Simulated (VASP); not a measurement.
A convergence study with VASP on SnO₂ (rutile): one setting is varied, all else stays as given below, so the limit is that of these other settings.

```
SnO2
1.0
    4.74000     0.00000     0.00000
    0.00000     4.74000     0.00000
    0.00000     0.00000     3.19000
Sn O
2 4
Cartesian
  0.00000   0.00000   0.00000
  2.37000   2.37000   1.59500
  1.45518   1.45518   0.00000
  3.82518   0.91482   1.59500
  0.91482   3.82518   1.59500
  3.28482   3.28482   0.00000
```

All values below come from LDA (Ceperley-Alder, Perdew-Zunger), VASP's LDA PAW potentials (set 64) (plane waves; VASP). The tightest run used: 700 eV cut-off, 10×10×16 Γ-centred mesh, tetrahedra with Blöchl corrections, potentials Sn_d O.

Gaps are read on the run's mesh, which can miss a band edge.

```tsv
setting	E (eV/atom)	pressure (GPa)	largest force (eV/Å)	gap on the mesh (eV)	irreducible k-points
2×2×3 mesh	-7.0341	-0.74	0.143	1.129	6
2×2×4 mesh	-7.0441	-0.67	0.131	1.135	9
3×3×5 mesh	-7.0496	-0.47	0.153	1.142	9
```

Question: These are the cheaper rows. Estimate the results at 10×10×16 mesh, and how far the last row shown lies from them.

Answer: 
```json
[
 {"quantity": "E (eV/atom)", "tightest run": "-7.0508", "last row shown is off by": "0.0011"},
 {"quantity": "pressure (GPa)", "tightest run": "-0.39", "last row shown is off by": "-0.07"},
 {"quantity": "largest force (eV/Å)", "tightest run": "0.153", "last row shown is off by": "-0.001"},
 {"quantity": "gap on the mesh (eV)", "tightest run": "1.144", "last row shown is off by": "-0.002"}
]
```

The compound is SnO2 in the rutile structure. The cell was not relaxed at this level.
